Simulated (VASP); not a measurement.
**CaBeBC: relaxation of cell and atoms with optB88-vdW**

CaBeBC:

```
CELL_PARAMETERS angstrom
3.30873 0.00000 0.00000
-1.65436 2.86544 0.00000
0.00000 0.00000 5.13044
ATOMIC_POSITIONS crystal
Ca 0.33333 0.66667 0.52855
Be 0.00000 0.00000 0.97873
B 0.66667 0.33333 0.14802
C 0.66667 0.33333 0.86833
```

The cell was built by a generator and needn't be a form met in nature.

```
Program                : VASP 6.6.1
Task                   : relaxation of cell and atoms
Functional             : optB88-vdW
Potentials or basis    : VASP PAW PBE potentials, release 64 (Ca_sv, Be, B, C)
Cutoff                 : 600 eV
k mesh                 : 7 × 7 × 4
Occupations            : fermi-dirac, width 0.05 eV
Spin                   : no spin polarisation
Further INCAR settings : ALGO = Fast; EDIFF = 1e-06; IBRION = 2; EDIFFG = -0.005; NSW = 60; ISIF = 3
```

```
Relaxed volume                         : 12.11 Å³/atom
Relaxed cell                           : a = 3.308 Å, b = 3.308 Å, c = 5.111 Å, α = 90.00°, β = 90.00°, γ = 120.00°
Space group after relaxing (to 0.05 Å) : P3m1 (No. 156)
Energy gained by relaxing              : 0.4 meV/atom
Ionic steps                            : 11
Pressure after relaxing                : 0.0 GPa
Largest force after relaxing           : 0.004 eV/Å
Band gap on the k mesh                 : none (metal or under the smearing width)
```

Forces in eV/Å, atoms in the order of the input:
```
Ca   0.000  0.000  0.004
Be   0.000  0.000 -0.002
B    0.000  0.000 -0.001
C    0.000  0.000 -0.001
```

The path:
```csv
step,energy change (eV),largest force (eV/Å),pressure (GPa),volume (Å³)
1,0.0000,0.1847,-0.65,48.64
2,0.0052,0.7212,1.17,48.29
3,-0.0008,0.0995,-0.16,48.55
4,-0.0013,0.0285,0.00,48.43
5,-0.0013,0.0250,0.07,48.39
6,-0.0014,0.0172,0.07,48.41
7,-0.0014,0.0267,0.06,48.42
8,-0.0014,0.0055,0.00,48.44
9,-0.0014,0.0074,-0.03,48.45
10,-0.0014,0.0053,-0.03,48.45
11,-0.0014,0.0039,-0.02,48.44
```

Final structure:
```cif
data_structure
_symmetry_space_group_name_H-M 'P 1'
_symmetry_Int_Tables_number 1
_cell_length_a 3.3083
_cell_length_b 3.3083
_cell_length_c 5.1109
_cell_angle_alpha 90.000
_cell_angle_beta 90.000
_cell_angle_gamma 120.000
_cell_volume 48.44
loop_
_atom_site_label
_atom_site_type_symbol
_atom_site_fract_x
_atom_site_fract_y
_atom_site_fract_z
_atom_site_occupancy
Ca1 Ca 0.33333 0.66667 0.52840 1
Be1 Be 0.00000 0.00000 0.97722 1
B1 B 0.66667 0.33333 0.14890 1
C1 C 0.66667 0.33333 0.86912 1
```

Levels at points of the mesh, in eV from the Fermi level:
```tsv
k point	band 7	band 8	band 9	band 10	band 11	band 12
(0.00, 0.00, 0.00)	-3.90	-1.50	-1.50	2.38	4.32	4.32
(0.00, 0.00, 0.50)	-1.74	-1.42	-1.42	1.55	3.22	3.22
```

It took 8.6 min on 1 thread of Intel(R) Xeon(R) Platinum 8488C (Sapphire Rapids), on a shared host, peak memory 0.44 GiB.

Caveat: the PAW data sets were made with another functional, which shifts forces and pressure a little.
